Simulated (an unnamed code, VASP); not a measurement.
**Pt (111) in two plane-wave programs**

Wanted: the spread between two codes on one cell, functional and k mesh. The cell is taken from a series of runs on this material, whose earlier steps may have relaxed, scaled, displaced or heated it; both programs get it as it stands. Other levels of theory on this material are compared in a session of their own.

Calculated with the unnamed code; plane waves, with VASP 6.6.1 beside it; PBEsol and RPBE.

## 1. The structure

The cell holds 7 atoms: 7 Pt. Cell: a = 2.772 Å, b = 2.772 Å, c = 29.579 Å, α = 90.0°, β = 90.0°, γ = 120.0°. Vacuum lies along c.

## 2. The unnamed code: single point, PBEsol

The unnamed code runs on its default PAW (the set named soft_2) files.

With cell and atoms fixed, the geometry can't cause a difference; cores, projectors, grids and the points listed under the comparison can.

input.yaml

```yaml
crystal:
  lattice:
    - [2.7718585823, 0.0, 0.0]
    - [-1.3859292911, 2.4004999479, 0.0]
    - [0.0, 0.0, 29.5792783313]
  atoms:
    - { symbol: Pt, position: [0.0, 0.0, 0.2641009316] }
    - { symbol: Pt, position: [0.3333333333, 0.6666666667, 0.3433712795] }
    - { symbol: Pt, position: [0.6666666667, 0.3333333333, 0.4216414884] }
    - { symbol: Pt, position: [0.0, 0.0, 0.5] }
    - { symbol: Pt, position: [0.3333333333, 0.6666666667, 0.5783585125] }
    - { symbol: Pt, position: [0.6666666667, 0.3333333333, 0.6566287221] }
    - { symbol: Pt, position: [0.0, 0.0, 0.7358990691] }
hamiltonian:
  xc: pbesol
kpoints:
  mp_grid: { grid: [12, 12, 1] }
scf:
  occupations: { method: methfessel_paxton, width: 0.1 }
  convergence: { dr2_threshold: 1.0e-09 }
efield:
  axis: 3
  dipole_correction: true
output:
  write_potential: true
  write_density: true
  volumetric_format: npy
```

On the command line:

```bash
$ dft run input.yaml --threads 2 --pin off --max-ram 4096MiB --backend cpu --events-out ev --progress --plain --runs-dir out
```

Numbers of over 12 decimals in the logs are rounded to 6 here.

The log of the run:

```text
Engine: dft, aarch64-unknown-linux-gnu
Pseudopotentials: kind: paw
Pseudopotential: Pt, paw, valence charge 18, recommended cutoff 420 eV (normal), Pt.paw
Functional definition: PBEsol
  exchange = pbesol_x
  correlation = pbesol_c
Crystal: 7 atoms, lattice volume = 196.816 Å³
Basis set: ecut = 420 eV, 3855 PW (Γ)
Bands: 76, of which v1, the nominal top of the filled ones, is band 63 counted from 1 (62 counted from 0)
Symmetry: 6 space group operations
k-points: 19 of 144 (time reversal used)
Non-local potential: Pt, projectors of the file, l = 0: 3, l = 1: 2, l = 2: 2, l = 3: 1
PAW form: soft (Blöchl's): semilocal exchange-correlation on the pseudo side does not see the compensation charge
PAW frozen core: Pt, regenerated for the run's functional, and the local potential with it (the file was generated under x = pbe(κ = 0.804, μ = 0.219515), c = pbe(β = 0.066725))
PAW one-centre angular grid: Pt, 590 points (default); XC on 64 Gauss nodes
Initial density: superposition of atomic densities (neutral atoms: chi_scale 0, normalization atom), corrected by the library's trained network
Initial wavefunctions: pseudopotential atomic-orbital guess
Functional: x = pbesol(κ = 0.804, μ = 0.123457), c = pbesol(β = 0.046)
SCF iter   1: F=—  HF=-86685.247493 eV  |F-HF|=—  |Δ(HF+E_count)|=         —  Δρ=1.79e-2  dr2=1.18e1  ethr=1.77e-3  p=-0.000 e·Å  D=-6.72e-12 V/Å  ΔV_dip=0.00 eV  dr2_dipole=7.29e-7  V_vac-E_F(+/−)=5.29/5.29 eV  ⟨swp⟩=8.1  Hψ=6220  notcnv=0  defer=11
efield: sawtooth ramp at fractional position 0.9500 (placed from the atoms, in the widest stretch of the axis that holds none; the zero of the levels goes with the place), width 0.1000; the density the first Hamiltonian is built on has a dipole p = -0.000 e·Å; the dipole correction subtracts the counter field D = -6.72e-12 V/Å, which shifts the + side's vacuum level by +0.00 eV against the − side's; the planar-averaged density in the ramp window peaks in size at 5.5e-5 e/Å³
preconditioner: auto → LDOS  [metal: Δε(μ)=0.010 eV  Ē_g=7.729 eV  σ=0.100 eV  W_gap=0.09  n_scr=22 (ndim 8)  ℏωp=22.1 eV  f_vac=0.417  D(μ)=14.13/eV (n_scr^D=170)  β→1.0]
SCF iter   2: F=—  HF=-86685.148434 eV  |F-HF|=—  |Δ(HF+E_count)|=   9.91e-2  S|Δr|=    0.00e0  Δρ=7.34e-3  dr2=1.03e0  ethr=1.77e-3  p=-0.000 e·Å  D=-8.58e-8 V/Å  ΔV_dip=0.00 eV  dr2_dipole=1.07e-6  V_vac-E_F(+/−)=5.69/5.69 eV  ⟨swp⟩=2.0  Hψ=1727  notcnv=0  defer=47
SCF iter   3: F=—  HF=-86685.135249 eV  |F-HF|=—  |Δ(HF+E_count)|=   1.32e-2  S|Δr|=    0.00e0  Δρ=4.34e-3  dr2=2.48e-1  ethr=8.15e-4  p=0.000 e·Å  D=1.10e-5 V/Å  ΔV_dip=-0.00 eV  dr2_dipole=2.26e-7  V_vac-E_F(+/−)=5.76/5.76 eV  ⟨swp⟩=1.7  Hψ=1399  notcnv=0  defer=90
SCF iter   4: F=—  HF=-86685.128555 eV  |F-HF|=—  |Δ(HF+E_count)|=   6.69e-3  S|Δr|=    0.00e0  Δρ=1.14e-3  dr2=1.01e-2  ethr=1.97e-4  p=0.000 e·Å  D=5.41e-6 V/Å  ΔV_dip=-0.00 eV  dr2_dipole=4.09e-7  V_vac-E_F(+/−)=5.82/5.82 eV  ⟨swp⟩=1.3  Hψ=1388  notcnv=0  defer=90
SCF iter   5: F=—  HF=-86685.128229 eV  |F-HF|=—  |Δ(HF+E_count)|=   3.26e-4  S|Δr|=    0.00e0  Δρ=6.32e-4  dr2=3.51e-3  ethr=8.00e-6  p=0.000 e·Å  D=3.34e-6 V/Å  ΔV_dip=-0.00 eV  dr2_dipole=2.85e-8  V_vac-E_F(+/−)=5.82/5.82 eV  ⟨swp⟩=2.0  Hψ=1884  notcnv=0  defer=90
SCF iter   6: F=—  HF=-86685.128092 eV  |F-HF|=—  |Δ(HF+E_count)|=   1.37e-4  S|Δr|=    0.00e0  Δρ=2.62e-4  dr2=6.56e-4  ethr=2.78e-6  p=0.000 e·Å  D=1.53e-6 V/Å  ΔV_dip=-0.00 eV  dr2_dipole=7.62e-11  V_vac-E_F(+/−)=5.82/5.82 eV  ⟨swp⟩=1.4  Hψ=1371  notcnv=0  defer=90
SCF iter   7: F=—  HF=-86685.128086 eV  |F-HF|=—  |Δ(HF+E_count)|=   6.77e-6  S|Δr|=    0.00e0  Δρ=1.02e-4  dr2=3.12e-5  ethr=5.21e-7  p=0.000 e·Å  D=6.26e-7 V/Å  ΔV_dip=-0.00 eV  dr2_dipole=8.61e-11  V_vac-E_F(+/−)=5.83/5.83 eV  ⟨swp⟩=2.1  Hψ=1720  notcnv=0  defer=90
SCF iter   8: F=—  HF=-86685.128081 eV  |F-HF|=—  |Δ(HF+E_count)|=   4.95e-6  S|Δr|=    0.00e0  Δρ=4.29e-5  dr2=8.71e-6  ethr=2.48e-8  p=0.000 e·Å  D=3.24e-7 V/Å  ΔV_dip=-0.00 eV  dr2_dipole=4.88e-10  V_vac-E_F(+/−)=5.83/5.83 eV  ⟨swp⟩=2.1  Hψ=2083  notcnv=0  defer=90
SCF iter   9: F=—  HF=-86685.127956 eV  |F-HF|=—  |Δ(HF+E_count)|=   1.25e-4  S|Δr|=    0.00e0  Δρ=2.77e-5  dr2=3.43e-6  ethr=6.91e-9  p=0.000 e·Å  D=1.71e-7 V/Å  ΔV_dip=-0.00 eV  dr2_dipole=4.81e-11  V_vac-E_F(+/−)=5.83/5.83 eV  ⟨swp⟩=2.5  Hψ=2601  notcnv=0  defer=87
SCF iter  10: F=—  HF=-86685.127956 eV  |F-HF|=—  |Δ(HF+E_count)|=   4.91e-7  S|Δr|=    0.00e0  Δρ=9.83e-6  dr2=4.15e-7  ethr=2.72e-9  p=0.000 e·Å  D=1.33e-7 V/Å  ΔV_dip=-0.00 eV  dr2_dipole=2.73e-13  V_vac-E_F(+/−)=5.83/5.83 eV  ⟨swp⟩=2.2  Hψ=1956  notcnv=0  defer=82
SCF iter  11: F=—  HF=-86685.127956 eV  |F-HF|=—  |Δ(HF+E_count)|=   4.09e-8  S|Δr|=    0.00e0  Δρ=3.70e-6  dr2=8.99e-8  ethr=3.29e-10  p=0.000 e·Å  D=6.33e-8 V/Å  ΔV_dip=-0.00 eV  dr2_dipole=3.66e-11  V_vac-E_F(+/−)=5.83/5.83 eV  ⟨swp⟩=2.3  Hψ=2204  notcnv=0  defer=82
SCF iter  12: F=—  HF=-86685.127956 eV  |F-HF|=—  |Δ(HF+E_count)|=   3.03e-9  S|Δr|=    0.00e0  Δρ=1.11e-6  dr2=9.07e-9  ethr=7.14e-11  p=0.000 e·Å  D=3.35e-9 V/Å  ΔV_dip=-0.00 eV  dr2_dipole=1.72e-13  V_vac-E_F(+/−)=5.83/5.83 eV  ⟨swp⟩=2.4  Hψ=2052  notcnv=0  defer=82
SCF iter  13: F=—  HF=-86685.127956 eV  |F-HF|=—  |Δ(HF+E_count)|=  2.33e-10  S|Δr|=    0.00e0  Δρ=5.00e-7  dr2=1.12e-9  ethr=7.20e-12  p=-0.000 e·Å  D=-6.78e-9 V/Å  ΔV_dip=0.00 eV  dr2_dipole=1.84e-12  V_vac-E_F(+/−)=5.83/5.83 eV  ⟨swp⟩=1.9  Hψ=1877  notcnv=0  defer=82
SCF iter  14: F=-86685.127956 eV  HF=-86685.127956 eV  |F-HF|=7.28e-11  |Δ(HF+E_count)|=  3.93e-10  S|Δr|=    0.00e0  Δρ=1.07e-7  dr2=5.69e-11  ethr=1.00e-12  p=-0.000 e·Å  D=-4.99e-9 V/Å  ΔV_dip=0.00 eV  dr2_dipole=1.13e-12  V_vac-E_F(+/−)=5.83/5.83 eV  ⟨swp⟩=10.7  Hψ=4031  notcnv=0
SCF 1 converged in 14 iterations: F = -86685.127956 eV  dr2 = 5.69e-11
  greatest PAW one-centre occupation: 1.000 electrons in one spin orbital (limit 2), on the Pt atom at site 2 (counted from 0), in its partial waves of l = 0
WARN: The output density's exchange-correlation potential varies sharply where the density is thin. Do not read a vacuum level from v_tot or v_xc, or from such a field of the output density. On a cell that repeats whose density bears no net charge and no dipole along the vacuum's axis use v_es (v_loc + v_h of the components); under efield.dipole_correction with no amplitude use v_es + v_field, which holds any externa [...]
SCF converged after 14 iterations
Stability not checked: this state was not tested for a lower state beside it, because cold or Methfessel-Paxton smearing, or corrected tetrahedra, fill the levels in a way that the test cannot read (fill_not_monotonic; see scf.lower_state_search)
Free energy (F): -86685.127956 eV
Harris-Foulkes:  -86685.127956 eV  (|F-HF|=7.28e-11)
Internal energy: -86685.124492 eV  (E = F + TS)
E sigma→0 (E₀):  -86685.127090 eV
Entropy (-TS):   -0.003463 eV (-0.495 meV/atom)
Fermi energy:    9.689415 eV
Dipole field:    D = -0.000001 V/Å  (p = -0.000002 e·Å, saw-weighted, corrected)
Work function:   Φ+ = 5.8300 eV   Φ− = 5.8300 eV
Levels:          The Fermi level and band energies are counted from a zero that moves with the ramp; work functions are not
--- Per-component energies (eV) ---
  E_band       = -2590.834545
  E_kinetic    = 4455.177373
  E_local      = -230116.871101  (includes V_loc(G=0)·N_el)
  E_nonlocal   = 1421.842789
  E_hartree    = 112897.549044
  E_xc         = -1816.907536
  E_vxc        = -2109.536218  (∫ρ·V_xc dr)
  E_paw        = -65213.957806  (= ΣΔE_a)
  E_vpaw       = -2036.546395  (= ΣTr[D̂ρ^β])
  E_aug_tail   = 0.001389  (compensation charges beyond the density's cutoff)
  E_efield     = 0.000000  (sawtooth field / dipole correction)
  E_vefield    = 0.000000  (∫n·V_field dr)
  E_ewald      = 91686.032488
  E_core_change = 2.008868  (= ΣΔE_core)
  E_smearing   = -0.003463  (= −TS)
  E_closure    = -0.000000  (closes the sum)
  Σ components = -86685.127956   (vs F -86685.127956, Δ=0.00e0)
--- Band table (eV; the first three rows and the last of 19) ---
  k-point 0: bands = [... 59 lower, 8.3979, 8.3979, 8.7465, 8.7465, 9.1703, 9.1703, 9.5529, 9.5529, ... 9 higher]
  k-point 1: bands = [... 59 lower, 8.4111, 8.4176, 8.6359, 8.7467, 8.7472, 9.1359, 9.1710, 9.5563, ... 9 higher]
  k-point 2: bands = [... 59 lower, 8.0813, 8.2706, 8.4118, 8.7395, 8.8742, 9.1626, 9.5601, 9.7023, ... 9 higher]
  k-point 18: bands = [... 59 lower, 9.2585, 9.4694, 9.4730, 9.4730, 14.3043, 14.3043, 14.3117, 14.8838, ... 9 higher]
```

Run time: 18 s. Hardware: 2 threads of Arm Neoverse V2, shared host; peak memory 0.6 GiB.

The column dr2 measures how far the density is from self-consistency, as an energy; F and HF (Harris–Foulkes) agree once it is small.

## 3. VASP: single point, PBEsol

The same cell, functional, mesh and smearing now go to VASP, with its own data sets.

Lines of VASP's logs that name or quote its potential files are left out.

INCAR

```
SYSTEM = Pt
PREC = Accurate
ENCUT = 400
EDIFF = 1E-06
NELM = 120
ISMEAR = 1
SIGMA = 0.1
LREAL = .FALSE.
ALGO = Normal
GGA = PS
NBANDS = 43
LASPH = .TRUE.
LORBIT = 11
LWAVE = .FALSE.
LCHARG = .FALSE.
ISIF = 2
LDIPOL = .TRUE.
IDIPOL = 3
DIPOL = 0.5 0.5 0.5
LVHAR = .TRUE.
GGA_COMPAT = .FALSE.
NELMDL = -8
KPAR = 2
```

POSCAR

```
Pt
1.0
    2.7718585823      0.0000000000      0.0000000000
   -1.3859292911      2.4004999479      0.0000000000
    0.0000000000      0.0000000000     29.5792783313
Pt
7
Direct
    0.0000000000      0.0000000000      0.2641009312
    0.3333333333      0.6666666667      0.3433712787
    0.6666666667      0.3333333333      0.4216414879
    0.0000000000      0.0000000000      0.5000000000
    0.3333333333      0.6666666667      0.5783585120
    0.6666666667      0.3333333333      0.6566287213
    0.0000000000      0.0000000000      0.7358990688
```

KPOINTS

```
Automatic mesh
0
Gamma
12 12 1
0 0 0
```

PAW data sets: Pt (PBE family, release 64).

On the command line:

```bash
$ mpirun -np 2 vasp_std
```

The log of the run:

```text
[banner, memory and clock lines left out]
running    2 mpi-ranks, on    1 nodes
 distrk:  each k-point on    1 cores,    2 groups
 distr:  one band on    1 cores,    1 groups

 POSCAR found type information on POSCAR Pt
 POSCAR found :  1 types and       7 ions
|                                                                             |
|               ----> ADVICE to this user running VASP <----                  |
|                                                                             |
|     You enforced a specific xc type in the INCAR file but a different       |
|     [... a line on the potential file left out ...]
|     I HOPE YOU KNOW WHAT YOU ARE DOING!                                     |
|                                                                             |

 LDA part: xc-table for (Slater+PW92), standard interpolation
 POSCAR, INCAR and KPOINTS ok, starting setup
 FFT: planning ... GRIDC
 FFT: planning ... GRID_SOFT
 FFT: planning ... GRID
 WAVECAR not read
 entering main loop
       N       E                     dE             d eps       ncg     rms          rms(c)
DAV:   1     0.399465618957E+03    0.39947E+03   -0.29513E+04  1650   0.119E+03
DAV:   2    -0.289462837924E+02   -0.42841E+03   -0.40878E+03  1956   0.275E+02
DAV:   3    -0.495257111776E+02   -0.20579E+02   -0.19014E+02  2021   0.532E+01
DAV:   4    -0.504071104713E+02   -0.88140E+00   -0.85305E+00  2008   0.103E+01
DAV:   5    -0.504347208932E+02   -0.27610E-01   -0.27469E-01  1988   0.188E+00
DAV:   6    -0.504357848237E+02   -0.10639E-02   -0.10526E-02  2071   0.324E-01
DAV:   7    -0.504358141991E+02   -0.29375E-04   -0.29372E-04  1975   0.539E-02
DAV:   8    -0.504358152843E+02   -0.10852E-05   -0.10853E-05  1657   0.942E-03    0.302E+01
DAV:   9    -0.553119919116E+02   -0.48762E+01   -0.28581E+01  1833   0.362E+01    0.331E+01
DAV:  10    -0.540470440390E+02    0.12649E+01   -0.57379E+01  1969   0.485E+01    0.235E+01
DAV:  11    -0.590635739156E+02   -0.50165E+01   -0.60660E+01  1833   0.448E+01    0.288E+01
DAV:  12    -0.492037884676E+02    0.98598E+01   -0.12610E+01  1722   0.225E+01    0.122E+01
DAV:  13    -0.486762592279E+02    0.52753E+00   -0.10904E+01  1718   0.244E+01    0.124E+01
DAV:  14    -0.473912066294E+02    0.12851E+01   -0.23851E+00  1779   0.119E+01    0.592E+00
[...]
DAV:  27    -0.471385535661E+02   -0.96162E-05   -0.16770E-06  1112   0.526E-03    0.602E-03
DAV:  28    -0.471385628914E+02   -0.93253E-05   -0.78489E-07  1097   0.314E-03    0.855E-03
DAV:  29    -0.471385674225E+02   -0.45311E-05   -0.11051E-06   955   0.534E-03    0.169E-03
DAV:  30    -0.471385711154E+02   -0.36929E-05   -0.43749E-07  1033   0.285E-03    0.232E-03
DAV:  31    -0.471385735901E+02   -0.24747E-05   -0.79571E-08   907   0.144E-03    0.189E-03
DAV:  32    -0.471385750323E+02   -0.14422E-05   -0.12691E-07   871   0.190E-03    0.649E-04
DAV:  33    -0.471385762378E+02   -0.12054E-05   -0.61706E-08   892   0.126E-03    0.156E-03
DAV:  34    -0.471385766173E+02   -0.37951E-06   -0.44653E-08   865   0.103E-03
   1 F= -.47138577E+02 E0= -.47137501E+02  d E =-.322680E-02
```

From OUTCAR (step 3):

```text
ion  position               nearest neighbor table
   1  0.000  0.000  0.264-   2 2.84   2 2.84   2 2.84
   2  0.333  0.667  0.343-   3 2.81   3 2.81   3 2.81   1 2.84   1 2.84   1 2.84
   3  0.667  0.333  0.422-   2 2.81   2 2.81   2 2.81   4 2.82   4 2.82   4 2.82
   4  0.000  0.000  0.500-   5 2.82   5 2.82   5 2.82   3 2.82   3 2.82   3 2.82
   5  0.333  0.667  0.578-   6 2.81   6 2.81   6 2.81   4 2.82   4 2.82   4 2.82
   6  0.667  0.333  0.657-   5 2.81   5 2.81   5 2.81   7 2.84   7 2.84   7 2.84
   7  0.000  0.000  0.736-   6 2.84   6 2.84   6 2.84

  LATTYP: Found a hexagonal cell.
 ALAT       =     2.7718585823
 C/A-ratio  =    10.6712797399

 Subroutine GETGRP returns: Found 12 space group operations
 (whereof 12 operations were pure point group operations)

The static configuration has the point symmetry D_3d.

 Found     19 irreducible k-points:

   k-points           NKPTS =     19   k-points in BZ     NKDIM =     19   number of bands    NBANDS=     43

   dimension x,y,z NGX =    18 NGY =   18 NGZ =  196
   dimension x,y,z NGXF=    36 NGYF=   36 NGZF=  392

   ENCUT  =  400.0 eV  29.40 Ry    5.42 a.u.   4.52  4.52 48.24*2*pi/ulx,y,z

   NELECT =      70.0000    total number of electrons

 k-points in reciprocal lattice and weights: Automatic mesh
   0.00000000  0.00000000  0.00000000       0.007
   0.08333333  0.00000000  0.00000000       0.042
   0.16666667  0.00000000  0.00000000       0.042
   0.25000000  0.00000000  0.00000000       0.042
   0.33333333  0.00000000  0.00000000       0.042
   0.41666667  0.00000000  0.00000000       0.042
   0.50000000  0.00000000  0.00000000       0.021
   0.08333333  0.08333333  0.00000000       0.042
   0.16666667  0.08333333  0.00000000       0.083
[...]
0.33333333  0.25000000  0.00000000       0.083
   0.33333333  0.33333333  0.00000000       0.014

 dipolmoment           0.000000      0.000000      0.000000 electrons x Angstroem

 average (electrostatic) potential at core
       1 -70.1404       2 -70.6113       3 -70.7001       4 -70.6816       5 -70.7001
       6 -70.6113       7 -70.1404

 E-fermi :   3.1751

 k-point     1 :       0.0000    0.0000    0.0000
  band No.  band energies     occupation
    ...
     38       3.0417      2.06776
     39       3.0417      2.06776
     40       3.1743      1.01350
     41       3.1743      1.01350
     42       3.1916      0.72500
     43       3.4775     -0.00016

 k-point     2 :       0.0833    0.0000    0.0000
  band No.  band energies     occupation
    ...
     36       2.2397      2.00000
     37       2.6260      2.00000
     38       2.6605      2.00000
     39       3.0450      2.06929
     40       3.1860      0.81613
     41       3.3124     -0.06545
     42       4.2594     -0.00000
     43       4.7249     -0.00000

 k-point     3 :       0.1667    0.0000    0.0000
  band No.  band energies     occupation
    ...
     35       2.2300      2.00000
     36       2.3657      2.00000
     37       2.6521      2.00000
     38       3.0485      2.07041
     39       3.1913      0.72990
     40       3.2140      0.39297
     41       4.1994     -0.00000
     42       5.4191      0.00000
     43       6.2982      0.00000

  Total       -8.4380902     -8.4380902     -6.1902717     -0.0000000      0.0000000      0.0000000
  in kB      -68.6901399    -68.6901399    -50.3918092     -0.0000000      0.0000000      0.0000000
  external PRESSURE =     -62.5906963 kB  Pullay stress =       0.0000000 kB

  energy-cutoff  :      400.00
  volume of cell :      196.82
      direct lattice vectors                 reciprocal lattice vectors
     2.771858582  0.000000000  0.000000000     0.360768766  0.208289944  0.000000000
    -1.385929291  2.400499948  0.000000000     0.000000000  0.416579888  0.000000000
     0.000000000  0.000000000 29.579278331     0.000000000  0.000000000  0.033807451

 POSITION                                       TOTAL-FORCE (eV/Angst)
 -----------------------------------------------------------------------------------
      0.00000      0.00000      7.81191        -0.000000     -0.000000      0.429442
     -0.00000      1.60033     10.15667        -0.000000      0.000000      0.015040
      1.38593      0.80017     12.47185         0.000000     -0.000000     -0.003152
      0.00000      0.00000     14.78964        -0.000000     -0.000000      0.000000
     -0.00000      1.60033     17.10743        -0.000000      0.000000      0.003152
      1.38593      0.80017     19.42260         0.000000      0.000000     -0.015040
      0.00000      0.00000     21.76736         0.000000     -0.000000     -0.429442
 -----------------------------------------------------------------------------------
    total drift:                               -0.000000      0.000000      0.000003

  FREE ENERGIE OF THE ION-ELECTRON SYSTEM (eV)
  ---------------------------------------------------
  free  energy   TOTEN  =       -47.1385766173 eV

  energy  without entropy=      -47.1353498197  energy(sigma->0) =      -47.13750102

 vacuum level on the upper side and lower side of the slab         9.005         9.005

 total charge
# of ion       s       p       d       tot
------------------------------------------
    1        0.623   0.453   7.995   9.071
    2        0.611   0.571   8.014   9.196
    3        0.621   0.586   8.015   9.222
    4        0.621   0.587   8.019   9.226
    5        0.621   0.586   8.015   9.222
    6        0.611   0.571   8.014   9.196
    7        0.623   0.453   7.995   9.071
--------------------------------------------------
tot          4.333   3.807  56.065  64.204

[... 3 further parts left out ...]
```

## 4. Side by side

Known differences besides the potentials themselves: the data sets hold 126 valence electrons in the unnamed code (on its default PAW (the set named soft_2) files) and 70 in VASP; the cutoff is 420 eV in the unnamed code and 400 eV in VASP; the unnamed code makes its cores anew for this functional, VASP keeps those of its PBE data sets. Total energies have different zeros and are not compared.

Compared:

```tsv
quantity	unnamed code	VASP	difference
work function, lower of the two faces (eV)	5.83	5.83	0.00
work function, higher of the two faces (eV)	5.83	5.83	0.00
```

Where the cell holds vacuum, a pressure given here is an average over it and none of the material.

[end of part 1 of 2]

[Lines on the potential files, build, host, timing and source positions are cut from VASP's logs without a mark.]

[Logs are printed without paths, hosts, clocks, repeated set-up lines and the standing remarks that a program may print on its own settings, such as how far it seeks lower states.]

[Hosts, paths, dates, database ids (printed as entryN), source tags and the programs' standing remarks are cut or masked in the printed files.]

[VASP runs that did not converge can be left out without a line of their own.]
